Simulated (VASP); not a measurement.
Input for VASP

File POSCAR:
```
MnAs
1
    1.7398778513    -3.0135564324    -0.0000000000
    1.7398778513     3.0135564324    -0.0000000000
    0.0000000000     0.0000000000     5.2488348954
Mn As
2 2
Direct
  0.0000000000   0.0000000000   0.5000000000
  0.0000000000   0.0000000000   0.0000000000
  0.3333330000   0.6666670000   0.2500000000
  0.6666670000   0.3333330000   0.7500000000
```

**INCAR**
```
ALGO = Normal
EDIFF = 1E-8
EDIFFG = -0.001
ENCUT = 400
IBRION = 1
ISIF = 2
ISMEAR = 1
ISPIN = 2
LASPH = .TRUE.
LCHARG = .FALSE.
LMAXMIX = 4
LORBIT = 10
LREAL = .FALSE.
LWAVE = .FALSE.
MAGMOM = 2*1.8 2*-0.1
NELM = 100
NSW = 30
PREC = Accurate
SIGMA = 0.1
SYSTEM = MnAs
```

**KPOINTS**
```
K-points
0
gamma
9 9 5
0 0 0
```

POTCAR, in this order: Mn_pv As (LDA.64 set). Program: vasp_std.

Problem. Write an equivalent input for the unnamed code.

Solution. One equivalent input (not run):
Unnamed-code input:
```yaml
crystal:
  lattice:
    - [1.7398779, -3.0135564, 0.0000000]
    - [1.7398779, 3.0135564, 0.0000000]
    - [0.0000000, 0.0000000, 5.2488349]
  atoms:
    - { symbol: Mn, position: [0.0000000, 0.0000000, 0.5000000], spin: 1.8 }
    - { symbol: Mn, position: [0.0000000, 0.0000000, 0.0000000], spin: 1.8 }
    - { symbol: As, position: [0.3333330, 0.6666670, 0.2500000], spin: -0.1 }
    - { symbol: As, position: [0.6666670, 0.3333330, 0.7500000], spin: -0.1 }
kpoints:
  mp_grid: { grid: [9, 9, 5] }
hamiltonian:
  xc: lda
  pseudopotentials: { kind: paw }
magnetization: { spin_polarized: true }
scf:
  occupations: { method: methfessel_paxton, width: 0.1 }
  max_iter: 100
relax:
  max_steps: 30
  f_tol: 0.001
output: { forces: true, stress: true, eigenvalues: true }
```
The two are equivalent in intent, not identical: each code has its own PAW files, so the cut-off isn't converted (ENCUT is set for VASP's; basis.ecutwfc is left out, and the unnamed code then takes the one that its files recommend); the unnamed code stops its SCF on the density residual and VASP on the energy change (EDIFF); the unnamed code's lda is the Perdew-Wang form, while the LDA potentials of VASP carry Perdew-Zunger's.

The compound is MnAs in the NiAs type structure. It was relaxed first, which changed the volume by -19 %. The start is the result of an earlier pass.
